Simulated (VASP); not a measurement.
Given:

```
AuCu3
1.0
    3.73887     0.00000     0.00000
    0.00000     3.73887     0.00000
    0.00000     0.00000     3.73887
Cu Au
3 1
Direct
  0.00000   0.50000   0.50000
  0.50000   0.00000   0.50000
  0.50000   0.50000   0.00000
  0.00000   0.00000   0.00000
```

The numbers are results of r2SCAN meta-GGA, VASP's PBE PAW potentials (set 64) (plane waves; VASP 6.6.1), not measurements. Settings: 520 eV cut-off, 8×8×8 Γ-centred mesh, first-order Methfessel-Paxton smearing of 0.10 eV, potentials Cu Au.

Unless said otherwise, spin-orbit coupling is left out, though it shifts the bands of the heavy elements here.

Q: Predict the energy per atom (σ→0), band gap (on the k-mesh) with the smallest direct gap where there is one.

A: 
band gap (on the k-mesh): none (metal, semimetal or under 0.01 eV)
energy per atom (σ→0): -20.813 eV/atom

The absolute energy has meaning only against runs of the same code, potentials and settings.

The compound is Cu3Au in the L1_2 structure. It was relaxed first.
